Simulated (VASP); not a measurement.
VASP runs on CdAs2 (space group I4_122) share one base input (PBEsol GGA, plane waves, VASP's PBE PAW potentials (set 64)) and change the settings named in each case.

### INCAR
```
SYSTEM = CdAs2
PREC = Accurate
ENCUT = 300
EDIFF = 1E-6
NELM = 100
ALGO = Normal
LREAL = .FALSE.
LASPH = .TRUE.
ISMEAR = -1
SIGMA = 0.1
GGA = PS
LMAXMIX = 4
LWAVE = .FALSE.
LCHARG = .FALSE.
ISIF = 2
```

KPOINTS:
```
Automatic mesh
0
Gamma
4 4 4
0 0 0
```

### POSCAR
```
CdAs2
1
   -4.0190600000     4.0190600000     2.3628150000
    4.0190600000    -4.0190600000     2.3628150000
    4.0190600000     4.0190600000    -2.3628150000
Cd As
2 4
Direct
  0.7500000000   0.2500000000   0.5000000000
  0.0000000000   0.0000000000   0.0000000000
  0.3750000000   0.5632900000   0.6882900000
  0.3132900000   0.1250000000   0.6882900000
  0.8750000000   0.6867100000   0.3117100000
  0.4367100000   0.6250000000   0.3117100000
```

POTCAR, in this order: Cd As (PBE.64 set). Program: vasp_std.

```json
[
 {"change": "base run", "E(σ→0) (eV/atom)": "-3.8449", "pressure (GPa)": "-0.90", "−TS (eV)": "-0.0084"},
 {"change": "GGA removed, POTCAR Cd As (LDA.64 set)", "E(σ→0) (eV/atom)": "-4.1183", "pressure (GPa)": "-2.64", "−TS (eV)": "-0.0093"},
 {"change": "GGA_COMPAT = .FALSE., LNONCOLLINEAR = .TRUE., LSORBIT = .TRUE., MAGMOM = 0.0 0.0 0.0 0.0 0.0 0.0 0.0 0.0 0.0 0.0 0.0 0.0 0.0 0.0 0.0 0.0 0.0 0.0, program vasp_ncl", "E(σ→0) (eV/atom)": "-3.8626", "pressure (GPa)": "-0.92", "−TS (eV)": "-0.0084"},
 {"change": "KPOINTS 7×7×7 Γ-centred mesh", "E(σ→0) (eV/atom)": "-3.8442", "pressure (GPa)": "-0.92", "−TS (eV)": "-0.0056"}
]
```
 Energies of different potentials or functionals have different zeros.  At 300 eV the pressure can carry a Pulay error.

Left out are runs that ran out of time, are held back, or changed the cell or the kind of run, fixed moments of cells without a moment, rows past the twelfth, gaps on odd meshes, pressures of charged cells and columns that move by less than the noise.

The structure comes from a computed database's CdAs2 entry; how it stands against other phases isn't given here. The cell was not relaxed at this level.
